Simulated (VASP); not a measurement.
# A slab model of KNbO3 (001), KO below and NbO2 above, 3 units, part 5 of 5

Wanted: how KNbO3 (001), KO below and NbO2 above, 3 units relaxes, and what it costs to take an electron out.

VASP 6.6.1; PBE; plane waves and PAW (K_pv, O, Nb_pv).

So far. Step 6 (The slab in a field, field 0.1): Energy at zero smearing: -113.67999 eV.

### Step 8. Slab, bad settings

This step: PBE; plane waves and PAW (K_pv, O, Nb_pv) (VASP 6.6.1).

As a lesson, the run is repeated with a fault in its input.

Contents of INCAR:

```
SYSTEM = KNbO3
PREC = Normal
ENCUT = 400
EDIFF = 1E-06
NELM = 94
ISMEAR = -1
SIGMA = 0.03
LREAL = Auto
ALGO = Fast
GGA = PE
NBANDS = 69
LASPH = .TRUE.
LORBIT = 11
LWAVE = .FALSE.
LCHARG = .FALSE.
KPAR = 4
IDIPOL = 3
LDIPOL = .TRUE.
DIPOL = 0.5 0.5 0.507
LVHAR = .TRUE.
LVACPOTAV = .TRUE.
ICHARG = 12
```

Contents of POSCAR:

```
KNbO3
1.0
    4.0200000000      0.0000000000      0.0000000000
    0.0000000000      4.0200000000      0.0000000000
    0.0000000000      0.0000000000     28.0500000000
K O Nb
3 9 3
Direct
    0.0000000000      0.0000000000      0.3077933779
    0.0000000000      0.0000000000      0.4591704643
    0.0000000000      0.0000000000      0.6120594734
    0.5000000000      0.5000000000      0.3137621758
    0.0000000000      0.5000000000      0.3869910783
    0.5000000000      0.0000000000      0.3869910783
    0.5000000000      0.5000000000      0.4656613163
    0.0000000000      0.5000000000      0.5395336743
    0.5000000000      0.0000000000      0.5395336743
    0.5000000000      0.5000000000      0.6169336496
    0.0000000000      0.5000000000      0.6924523959
    0.5000000000      0.0000000000      0.6924523959
    0.5000000000      0.5000000000      0.3796886016
    0.5000000000      0.5000000000      0.5318768215
    0.5000000000      0.5000000000      0.6825864537
```

Contents of KPOINTS:

```
Automatic mesh
0
Gamma
8 8 1
0 0 0
```

Potentials, in the order of the species: K_pv, O and Nb_pv (PBE family, release 64).

Command:

```bash
mpirun -np 4 vasp_std
```

Output:

```text
[banner, memory and clock lines left out]
running    4 mpi-ranks, on    1 nodes
 distrk:  each k-point on    1 cores,    4 groups
 distr:  one band on    1 cores,    1 groups

 POSCAR found type information on POSCAR K O Nb
 POSCAR found :  3 types and      15 ions
 LDA part: xc-table for (Slater+PW92), standard interpolation
 WARNING: stress and forces are not correct
 POSCAR, INCAR and KPOINTS ok, starting setup
 FFT: planning ... GRIDC
 FFT: planning ... GRID_SOFT
 FFT: planning ... GRID
 WAVECAR not read
 entering main loop
       N       E                     dE             d eps       ncg     rms          rms(c)
DAV:   1     0.115251628535E+04    0.11525E+04   -0.44523E+04  2206   0.115E+03
DAV:   2     0.432189890422E+02   -0.11093E+04   -0.10724E+04  2810   0.485E+02
DAV:   3    -0.137232159228E+03   -0.18045E+03   -0.17863E+03  3172   0.169E+02
DAV:   4    -0.142625425985E+03   -0.53933E+01   -0.53719E+01  3244   0.367E+01
DAV:   5    -0.142714761420E+03   -0.89335E-01   -0.89250E-01  3300   0.541E+00
RMM:   6    -0.142715888522E+03   -0.11271E-02   -0.11271E-02  2451   0.794E-01
RMM:   7    -0.142716351925E+03   -0.46340E-03   -0.46001E-03  3116   0.285E-01
RMM:   8    -0.142716428232E+03   -0.76307E-04   -0.78938E-04  3303   0.113E-01
RMM:   9    -0.142716438768E+03   -0.10536E-04   -0.11291E-04  3095   0.397E-02
RMM:  10    -0.142716441038E+03   -0.22699E-05   -0.24053E-05  2542   0.172E-02
RMM:  11    -0.142716441501E+03   -0.46299E-06   -0.51451E-06  2056   0.146E-02
 [... a notice as in an earlier step ...]

   1 F= -.14271644E+03 E0= -.14271644E+03  d E =-.171112E-11
```

The job ended after 24 s (4 MPI ranks of Intel Xeon 6975P-C (Granite Rapids), shared host; peak memory 1.3 GiB; 94 s of CPU time).

OUTCAR, selected parts (step 8):

```text
   NELECT =     108.0000    total number of electrons

 dipolmoment           0.000000      0.000000      0.000153 electrons x Angstroem

 E-fermi :  -6.3902

 k-point     1 :       0.0000    0.0000    0.0000
  band No.  band energies     occupation
    ...
     50      -8.5508      2.00000
     51      -8.5434      2.00000
     52      -8.0210      2.00000
     53      -7.6786      2.00000
     54      -7.6786      2.00000
     55      -1.3685      0.00000
     56      -1.2907      0.00000
     57      -0.6412      0.00000
     58      -0.6410      0.00000
     59      -0.6224      0.00000
    ...

  Total      164.3013089    164.3013089    183.7754554      0.0000000      0.0000000      0.0000000
  in kB      580.7197999    580.7197999    649.5507945      0.0000000      0.0000000      0.0000000
  external PRESSURE =     603.6634648 kB  Pullay stress =       0.0000000 kB

 POSITION                                       TOTAL-FORCE (eV/Angst)
 -----------------------------------------------------------------------------------
      0.00000      0.00000      8.63360         0.000000     -0.000000     -0.882080
      0.00000      0.00000     12.87973         0.000000     -0.000000     -0.361078
      0.00000      0.00000     17.16827         0.000000     -0.000000     -0.112594
      2.01000      2.01000      8.80103         0.000000     -0.000000     -1.531166
      0.00000      2.01000     10.85510         0.000000      0.000000      0.270422
      2.01000      0.00000     10.85510         0.000000     -0.000000      0.270422
      2.01000      2.01000     13.06180         0.000000     -0.000000     -3.019726
      0.00000      2.01000     15.13392         0.000000     -0.000000      0.198417
      2.01000      0.00000     15.13392         0.000000      0.000000      0.198417
      2.01000      2.01000     17.30499         0.000000     -0.000000     -3.612693
      0.00000      2.01000     19.42329         0.000000     -0.000000     -0.992824
      2.01000      0.00000     19.42329         0.000000      0.000000     -0.992824
      2.01000      2.01000     10.65027         0.000000     -0.000000      1.930086
      2.01000      2.01000     14.91914         0.000000     -0.000000      2.986465
      2.01000      2.01000     19.14655         0.000000     -0.000000      5.650756
 -----------------------------------------------------------------------------------
    total drift:                                0.000000      0.000000     -0.383479

  FREE ENERGIE OF THE ION-ELECTRON SYSTEM (eV)
  ---------------------------------------------------
  free  energy   TOTEN  =      -142.7164415010 eV

  energy  without entropy=     -142.7164415010  energy(sigma->0) =     -142.71644150

 vacuum level on the upper side and lower side of the slab         4.271         4.267

[... 8 parts as in an earlier step ...]

[... 9 further parts left out ...]
```

The fault in the input: density file missing or never updated. The run ended without an error; the comparison shows what it cost.

Against the run that it repeats, NBANDS also differs.

Side by side:

| quantity | this run | the run it repeats | difference |
| --- | --- | --- | --- |
| energy at zero smearing (eV) | -142.72 | -113.65 | -29.1 |
| free energy (TOTEN) (eV) | -142.72 | -113.65 | -29.1 |
| Fermi energy (eV) | -6.3902 | -1.5666 | -4.82 |
| gap on the k-mesh (eV) | 5.7297 | 0.68410 | 5.05 |
| electronic cycles | 11 | 29 | -18 |

The two runs differ clearly in the gap on the k-mesh: 5.73 eV against 0.684 eV.

The energy is off by more than 1 eV an atom and means nothing for this system.

### Step 9. Summary of results

```json
{"ionisation potential of the clean slab": "5.65 eV", "polarisability per area of the slab or monolayer": "0.805 Å"}
```

What this shows: The ionisation potential is 5.65 eV at the upper face and 2.74 eV at the lower. The atom that ends on top (O) moved outwards by 0.37 Å, counted from the mean of all atoms. Semilocal band edges put the ionisation potential too low and the gap too small. The cell in the plane was kept as given and was not relaxed here. The slab has a gap, so the level below the vacuum is counted from the highest filled level.

[Lines on the potential files, build, host, timing and source positions are cut from VASP's logs without a mark.]

[Logs are printed without paths, hosts, clocks, repeated set-up lines and the standing remarks that a program may print on its own settings, such as how far it seeks lower states.]

[Hosts, paths, dates, database ids (printed as entryN), source tags and the programs' standing remarks are cut or masked in the printed files.]

[Runs that stopped without an error message from VASP are left out.]

[In band tables of VASP the shares of atoms and orbitals are scaled to a sum of 1 inside the atoms' spheres.]
